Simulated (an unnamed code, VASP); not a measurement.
# NaTaS3: VASP beside the unnamed code

Wanted: the spread between two codes on one cell, functional and k mesh. The cell is generated by rule, not measured, and may not be a known phase. The cell is taken from a series of runs on this material, whose earlier steps may have relaxed, scaled, displaced or heated it; both programs get it as it stands.

Method: plane waves, with VASP 6.6.1 beside it; PBE, in the unnamed code.

The structure was built from a prototype and need not be the compound's stable phase.

### Step 1. Starting point

It takes space group I4/mmm (No. 139, tetragonal). The conventional cell has a = 6.837 Å, b = 6.837 Å, c = 9.668 Å, α = 90.00°, β = 90.00°, γ = 90.00°. Na has 12 S at 3.42 Å nearest. Nearest to Ta lie 6 S at 2.40 to 2.46 Å. Ta has 6 S at 2.38 to 2.44 Å nearest. Nearest to S lie 2 Ta at 2.40 to 2.44 Å and 4 Na at 3.42 Å. Nearest to S lie 2 Ta at 2.38 to 2.46 Å and 4 Na at 3.42 Å. Farther neighbours and most contacts between anions are not listed.

### Step 2. The unnamed code: relaxation of cell and atoms, PBE

The unnamed code runs on its PAW soft_1 files.

The relaxed volume is the usual yardstick between codes: in a stiff, nearly cubic crystal its relative difference is about their pressure difference at one cell divided by the bulk modulus.

Input file input.yaml:

```yaml
crystal:
  lattice:
    - [4.8341712185, 4.8341712185, 0.0]
    - [4.8341712185, 0.0, 4.8341712185]
    - [4.8341712185, 0.0, -4.8341712185]
  atoms:
    - { symbol: Na, position: [0.0, 0.0, 0.0] }
    - { symbol: Na, position: [0.0, 0.5, 0.5] }
    - { symbol: Ta, position: [0.5, 0.25, 0.75] }
    - { symbol: Ta, position: [0.5, 0.75, 0.25] }
    - { symbol: S, position: [0.5, 0.0020686069, -0.0020686069] }
    - { symbol: S, position: [0.5, 0.4979313931, 0.5020686069] }
    - { symbol: S, position: [-0.0082744277, 0.5041372138, 0.0041372138] }
    - { symbol: S, position: [0.0082744277, -0.0041372138, 0.4958627862] }
    - { symbol: S, position: [0.5, 0.0020686069, 0.5020686069] }
    - { symbol: S, position: [0.5, 0.4979313931, -0.0020686069] }
kpoints:
  mp_grid: { grid: [8, 8, 8] }
hamiltonian:
  xc: pbe
  pseudopotentials: { kind: paw, paw: { folder: soft_1 } }
scf:
  occupations: { method: methfessel_paxton, width: 0.2 }
output:
  forces: true
  stress: true
  eigenvalues: true
relax:
  adjacent_minimum: "off"
  f_tol: 0.002
  max_steps: 120
  cell: { stress_tol: 0.03 }
```

Run with:

```sh
dft run input.yaml --threads 4 --pin off --max-ram 16384MiB --backend cpu --events-out ev --progress --plain --runs-dir out
```

Numbers of over 12 decimals in the logs are rounded to 6 here.

The program printed:

```text
Engine: dft, aarch64-unknown-linux-gnu
Pseudopotentials: kind: paw
Pseudopotential: Na, paw, valence charge 9, recommended cutoff 420 eV (normal), soft_1/Na.paw
Pseudopotential: Ta, paw, valence charge 13, recommended cutoff 420 eV (normal), soft_1/Ta.paw
Pseudopotential: S, paw, valence charge 6, recommended cutoff 420 eV (normal), soft_1/S.paw
Functional definition: PBE
  parameter kappa = 0.804
  parameter beta = 0.066725
  exchange = pbe_x(kappa = kappa, mu = beta*pi^2/3)
  correlation = pbe_c(beta = beta)
Crystal: 10 atoms, lattice volume = 225.942 Å³
Basis set: ecut = 420 eV, 4477 PW (Γ), exchange–correlation on 96×96×96 points (8 copies of the dense FFT grid, shifted against one another)
Bands: 50, of which v1, the nominal top of the filled ones, is band 40 counted from 1 (39 counted from 0)
Symmetry: 16 space group operations
Space group: I4/mmm (ITA 139), of the structure as read, at distance tolerance 6.1e-5 Å
k-points: 59 of 512
Non-local potential: Na, projectors of the file, l = 0: 3, l = 1: 2, l = 2: 1
Non-local potential: Ta, projectors of the file, l = 0: 3, l = 1: 2, l = 2: 2, l = 3: 1
Non-local potential: S, projectors of the file, l = 0: 2, l = 1: 2, l = 2: 1
PAW form: soft (Blöchl's): semilocal exchange-correlation on the pseudo side does not see the compensation charge
PAW one-centre angular grid: Na, 110 points (default); XC on 64 Gauss nodes
PAW one-centre angular grid: Ta, 590 points (default); XC on 64 Gauss nodes
PAW one-centre angular grid: S, 110 points (default); XC on 64 Gauss nodes
Initial density: superposition of atomic densities (chi_scale 0.1, normalization cell, long waves kept (reshape's long-wave potential 0.00 eV rms))
Initial wavefunctions: pseudopotential atomic-orbital guess
Functional: x = pbe(κ = 0.804, μ = 0.219515), c = pbe(β = 0.066725)
SCF iter   1: F=—  HF=-28261.027755 eV  |F-HF|=—  |Δ(HF+E_count)|=         —  Δρ=3.74e-2  dr2=2.17e0  ethr=3.10e-3  ⟨swp⟩=8.1  Hψ=12369  notcnv=0
preconditioner: auto → Kerker (q_TF=auto, 2.295 Å⁻¹)  [metal: Δε(μ)=0.023 eV  Ē_g=7.764 eV  σ=0.200 eV  W_gap=0.10  n_scr=58 (ndim 8)  ℏωp=17.1 eV  f_vac=0.000  D(μ)=2.47/eV (n_scr^D=14)]
SCF iter   2: F=—  HF=-28260.393396 eV  |F-HF|=—  |Δ(HF+E_count)|=   6.34e-1  S|Δr|=    0.00e0  Δρ=1.89e-2  dr2=6.89e-1  ethr=2.71e-3  ⟨swp⟩=2.0  Hψ=4420  notcnv=0  defer=99
SCF iter   3: F=—  HF=-28260.243492 eV  |F-HF|=—  |Δ(HF+E_count)|=   1.50e-1  S|Δr|=    0.00e0  Δρ=5.01e-3  dr2=7.46e-2  ethr=8.61e-4  ⟨swp⟩=2.0  Hψ=3530  notcnv=0  defer=99
SCF iter   4: F=—  HF=-28260.253619 eV  |F-HF|=—  |Δ(HF+E_count)|=   1.01e-2  S|Δr|=    0.00e0  Δρ=1.55e-3  dr2=6.01e-3  ethr=9.33e-5  ⟨swp⟩=2.2  Hψ=4408  notcnv=0  defer=99
SCF iter   5: F=—  HF=-28260.258968 eV  |F-HF|=—  |Δ(HF+E_count)|=   5.35e-3  S|Δr|=    0.00e0  Δρ=4.03e-4  dr2=1.20e-3  ethr=7.51e-6  ⟨swp⟩=2.0  Hψ=3732  notcnv=0  defer=99
SCF iter   6: F=—  HF=-28260.259528 eV  |F-HF|=—  |Δ(HF+E_count)|=   5.60e-4  S|Δr|=    0.00e0  Δρ=1.63e-4  dr2=1.49e-4  ethr=1.50e-6  ⟨swp⟩=2.0  Hψ=3941  notcnv=0  defer=99
SCF iter   7: F=—  HF=-28260.259533 eV  |F-HF|=—  |Δ(HF+E_count)|=   4.39e-6  S|Δr|=    0.00e0  Δρ=6.82e-5  dr2=2.73e-5  ethr=1.86e-7  ⟨swp⟩=2.2  Hψ=4059  notcnv=0  defer=99
SCF iter   8: F=—  HF=-28260.259468 eV  |F-HF|=—  |Δ(HF+E_count)|=   6.42e-5  S|Δr|=    0.00e0  Δρ=1.70e-5  dr2=1.39e-6  ethr=3.42e-8  ⟨swp⟩=2.0  Hψ=3852  notcnv=0  defer=126
SCF iter   9: F=—  HF=-28260.259469 eV  |F-HF|=—  |Δ(HF+E_count)|=   6.62e-7  S|Δr|=    0.00e0  Δρ=5.31e-6  dr2=1.09e-7  ethr=1.74e-9  ⟨swp⟩=2.2  Hψ=4565  notcnv=0  defer=126
SCF iter  10: F=-28260.259469 eV  HF=-28260.259469 eV  |F-HF|=1.12e-8  |Δ(HF+E_count)|=   1.44e-7  S|Δr|=    0.00e0  Δρ=1.78e-6  dr2=7.43e-9  ethr=1.25e-10  ⟨swp⟩=12.8  Hψ=12151  notcnv=0
SCF 1 converged in 10 iterations: F = -28260.259469 eV  dr2 = 7.43e-9
  greatest PAW one-centre occupation: 0.999 electrons in one spin orbital (limit 2), on the Na atom at site 1 (counted from 0), in its partial waves of l = 0
relax step   1: F+E_penalty+E_count = -28260.25946917 eV  Δ(F+E_penalty+E_count) = +0.000e0 eV  max|allowed force component| = 4.311e-2 eV/Å  Δτ_max = 0.0000 Å  P = +0.014 GPa  Ω = 225.942 Å³  (10 SCF iters, dr2 threshold 1.00e-7 eV, accepted)
[...]
relax step   7: F+E_penalty+E_count = -28260.26019580 eV  Δ(F+E_penalty+E_count) = +1.043e-8 eV  max|allowed force component| = 9.790e-4 eV/Å  Δτ_max = 0.0003 Å  P = -0.001 GPa  Ω = 226.129 Å³  energy of the carried Pulay correction = -2.003e-5 eV  (6 SCF iters, dr2 threshold 2.93e-10 eV, accepted)
[...]
relax step   8: F+E_penalty+E_count = -28260.26022013 eV  Δ(F+E_penalty+E_count) = -2.433e-5 eV  max|allowed force component| = 9.805e-4 eV/Å  Δτ_max = 0.0000 Å  P = -0.001 GPa  Ω = 226.129 Å³  stress off target by 1.26e-3 GPa  SCF on the basis re-selected at this cell (its energy is not comparable with the rows above)  (6 SCF iters)
basis re-selected at this cell: Δ(F+E_penalty+E_count) = -2.433e-5 eV, ΔP = -0.000 GPa vs the last step (what re-selecting the basis moved, of the pressure what is left beyond the Pulay correction that the steps carried, after the strain that the cell walked since its last selection, with what the two solves' SCF thresholds leave and, on support functions, any second-order correction that the steps lacked; it is no m [...]
SCF converged after 6 iterations
Stability not checked: this state was not tested for a lower state beside it, because cold or Methfessel-Paxton smearing, or corrected tetrahedra, fill the levels in a way that the test cannot read (fill_not_monotonic; see scf.lower_state_search)
Free energy (F): -28260.260220 eV
Harris-Foulkes:  -28260.260220 eV  (|F-HF|=7.28e-12)
Internal energy: -28260.268264 eV  (E = F + TS)
E sigma→0 (E₀):  -28260.262231 eV
Entropy (-TS):   0.008044 eV (0.804 meV/atom)
Fermi energy:    6.205783 eV
Step filling:    the computed levels leave a gap of 0.0198 eV = 0.1 smearing widths at the electron count; against every level under it full and every level over it empty, smearing changes F+E_penalty+E_count by +3.051 meV and its σ→0 estimate by +1.040 meV
--- Per-component energies (eV) ---
  E_band       = -953.404584
  E_kinetic    = 1640.054138
  E_local      = -5969.805005  (includes V_loc(G=0)·N_el)
  E_nonlocal   = 740.725739
  E_hartree    = 2076.174297
  E_xc         = -1248.019549
  E_vxc        = -1055.883179  (∫ρ·V_xc dr)
  E_paw        = -20846.617191  (= ΣΔE_a)
  E_vpaw       = -460.845021  (= ΣTr[D̂ρ^β])
  E_aug_tail   = 0.000217  (compensation charges beyond the density's cutoff)
  E_ewald      = -4652.780910
  E_smearing   = 0.008044  (= −TS)
  E_closure    = -0.000000  (closes the sum)
  Σ components = -28260.260220   (vs F -28260.260220, Δ=0.00e0)
--- Forces (eV/Å), atoms counted from 1 ---
  atom   1  Na     0.00000000     0.00000000     0.00000000
  atom   2  Na     0.00000000     0.00000000     0.00000000
  atom   3  Ta     0.00000000     0.00000000     0.00000000
  atom   4  Ta     0.00000000    -0.00000000     0.00000000
  atom   5  S     -0.00000000     0.00000000    -0.00049769
  atom   6  S      0.00000000     0.00000000     0.00049769
  atom   7  S      0.00000000     0.00098048     0.00000000
  atom   8  S      0.00000000    -0.00098048     0.00000000
  atom   9  S     -0.00049769     0.00000000     0.00000000
  atom  10  S      0.00049769     0.00000000     0.00000000
  max |Σ_I F_I| component: 3.25e-18 eV/Å
--- Stress (GPa, compression-positive) ---
       -0.001262       0.000000       0.000000
        0.000000      -0.000804       0.000000
        0.000000       0.000000      -0.001262
  P = ⅓ Tr σ = -0.0011 GPa (-0.011 kbar)
--- Band table (eV; the first three rows and the last of 59) ---
  k-point 0: bands = [... 36 lower, 5.5448, 5.6577, 5.6577, 5.7205, 6.3232, 6.3824, 6.3824, 8.1781, ... 6 higher]
  k-point 1: bands = [... 36 lower, 5.3565, 6.0006, 6.0123, 6.1478, 6.2255, 6.3579, 6.3814, 8.4473, ... 6 higher]
  k-point 2: bands = [... 36 lower, 5.1629, 5.8818, 5.9093, 6.0573, 6.6035, 6.7493, 6.7731, 8.4592, ... 6 higher]
  k-point 58: bands = [... 36 lower, 4.5482, 5.3743, 5.3743, 5.7754, 6.2974, 8.2317, 8.5729, 8.5729, ... 6 higher]
--- Relaxed structure (7 steps of the walk, 6 accepted, 1 SCFs on fresh bases) ---
  F+E_penalty+E_count = -28260.26022013 eV   max|allowed force component| = 9.805e-4 eV/Å   (the final SCF, on the basis selected at the relaxed cell)
  cell:  # Å, volume = 226.1294 Å³
    - [4.833602, 4.839330, 0.0]
    - [4.833602, 0.0, 4.833602]
    - [4.833602, 0.0, -4.833602]
  atoms:
    - { symbol: Na, position: [0, 0, 0] }
    - { symbol: Na, position: [0, 0.5, 0.5] }
    - { symbol: Ta, position: [0.5, 0.25, 0.75] }
    - { symbol: Ta, position: [0.5, 0.75, 0.25] }
    - { symbol: S, position: [0.5, 0.00256234, -0.00256234] }
    - { symbol: S, position: [0.5, 0.497438, 0.502562] }
    - { symbol: S, position: [-0.010287, 0.505143, 0.00514346] }
    - { symbol: S, position: [0.010287, -0.00514346, 0.494857] }
    - { symbol: S, position: [0.5, 0.00256234, 0.502562] }
    - { symbol: S, position: [0.5, 0.497438, -0.00256234] }
```

It took 85 s on 4 threads of Arm Neoverse V1, shared host; peak memory 0.92 GiB.

In the SCF lines HF is the Harris–Foulkes energy and dr2 the Hartree energy of the density residual, in eV; the loop may stop once dr2 is under the threshold and the program's other checks hold. Hψ counts applications of the Hamiltonian.

(Part 1 of 2 ends here.)

[Lines on the potential files, build, host, timing and source positions are cut from VASP's logs without a mark.]

[Logs are printed without paths, hosts, clocks, repeated set-up lines and the standing remarks that a program may print on its own settings, such as how far it seeks lower states.]

[Hosts, paths, dates, database ids (printed as entryN), source tags and the programs' standing remarks are cut or masked in the printed files.]

[VASP runs that did not converge can be left out without a line of their own.]
